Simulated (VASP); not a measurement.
An input for the unnamed code (written as the equivalent of a VASP run, and not itself run):

Unnamed-code input:
```yaml
crystal:
  lattice:
    - [3.6715071, 0.0000000, 0.0000000]
    - [0.0000000, 4.7980728, 0.0000000]
    - [0.0000000, 0.0000000, 6.9621875]
  atoms:
    - { symbol: Co, position: [0.2500000, 0.5373679, 0.7802332] }
    - { symbol: Co, position: [0.2500000, 0.0373679, 0.7197668] }
    - { symbol: Co, position: [0.7500000, 0.4626321, 0.2197668] }
    - { symbol: Co, position: [0.7500000, 0.9626321, 0.2802332] }
    - { symbol: Co, position: [0.2500000, 0.1757634, 0.0650061] }
    - { symbol: Co, position: [0.2500000, 0.6757634, 0.4349939] }
    - { symbol: Co, position: [0.7500000, 0.8242366, 0.9349939] }
    - { symbol: Co, position: [0.7500000, 0.3242366, 0.5650061] }
    - { symbol: Si, position: [0.2500000, 0.7005406, 0.1053497] }
    - { symbol: Si, position: [0.2500000, 0.2005406, 0.3946503] }
    - { symbol: Si, position: [0.7500000, 0.2994594, 0.8946503] }
    - { symbol: Si, position: [0.7500000, 0.7994594, 0.6053497] }
kpoints:
  mp_grid: { grid: [8, 6, 4] }
hamiltonian:
  xc: pbesol
  pseudopotentials: { kind: paw }
magnetization: { spin_polarized: true }
scf:
  occupations: { method: methfessel_paxton, width: 0.1 }
  max_iter: 100
relax:
  max_steps: 60
  f_tol: 0.02
  cell: {}
output: { forces: true, stress: true, eigenvalues: true }
```

### Question
Translate this input to VASP (INCAR, KPOINTS, POSCAR, choice of POTCAR).

### Answer
This is not unique; one that fits is 
KPOINTS:
```
K-points
0
gamma
 8 6 4
0 0 0
```

File POSCAR:
```
Co2Si
1.0
  3.6715070874   0.0000000000   0.0000000000
  0.0000000000   4.7980728171   0.0000000000
  0.0000000000   0.0000000000   6.9621874688
Co Si
8 4
direct
  0.2500000000   0.5373678871   0.7802331896
  0.2500000000   0.0373678871   0.7197668104
  0.7500000000   0.4626321129   0.2197668104
  0.7500000000   0.9626321129   0.2802331896
  0.2500000000   0.1757634476   0.0650061332
  0.2500000000   0.6757634476   0.4349938668
  0.7500000000   0.8242365524   0.9349938668
  0.7500000000   0.3242365524   0.5650061332
  0.2500000000   0.7005405580   0.1053497426
  0.2500000000   0.2005405580   0.3946502574
  0.7500000000   0.2994594420   0.8946502574
  0.7500000000   0.7994594420   0.6053497426
```

INCAR:
```
PREC=Accurate
LASPH=T   ! aspherical one-centre terms
ISMEAR=1   ! Methfessel-Paxton
LMAXMIX=4
ISPIN=2
NELM=100
SYSTEM=Co2Si
MAGMOM=...
SIGMA=0.1   ! width (eV)
LWAVE=F
EDIFFG=-0.02   ! ionic stop
LREAL=F   ! projection in real space or not
ENCUT=400   ! plane-wave cut-off (eV)
ISIF=3   ! ions, shape and volume
NSW=60   ! most ionic steps
IBRION=2   ! conjugate gradients
LCHARG=F
GGA=PS   ! PBEsol
EDIFF=1E-6   ! SCF stop (eV)
LORBIT=10
ALGO=Normal   ! blocked Davidson
```

POTCAR, in this order: Co Si (PBE.64 set). Program: vasp_std.

Limits of the translation: each code has its own PAW files, so the cut-off isn't converted (ENCUT is set for VASP's; basis.ecutwfc is left out, and the unnamed code then takes the one that its files recommend); the unnamed code stops its SCF on the density residual and VASP on the energy change (EDIFF).

The compound is Co2Si in the sg62 structure. This run relaxes it. The VASP run started spin-polarised and ended ferromagnetic, with small Co moments; the starting moments are not shown and should be set by site in both inputs. Symmetry was kept, so distortions that lower it aren't found. The start is the result of an earlier pass.
